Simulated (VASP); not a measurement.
Here is the system:

```
CELL_PARAMETERS angstrom
      1.48993    -2.58063     0.00000
      1.48993     2.58063     0.00000
      0.00000     0.00000     3.24251
ATOMIC_POSITIONS crystal
  Al 0.00000 0.00000 0.00000
  B  0.33333 0.66667 0.50000
  B  0.66667 0.33333 0.50000
```

Level of theory: PBE GGA with D3 dispersion (Becke-Johnson damping), VASP's PBE PAW potentials (set 64) (plane waves; VASP). Numerical set-up: 520 eV cut-off, 13×13×11 Γ-centred mesh, tetrahedra with Blöchl corrections, potentials Al B.

The cores are frozen, which limits the accuracy of field gradients.

Task: Give the principal components of the electric field gradient (V/Å²) and the asymmetry η at each nucleus.

Result: 
```
atom   Vxx   Vyy   Vzz     η
----  ----  ----  ----  ----
Al1    0.0   0.0   0.0     -
B2    -5.8  -5.8  11.7  0.00
B3    -5.8  -5.8  11.7  0.00
```

The compound is AlB2 in the AlB2 type structure. It was relaxed first.
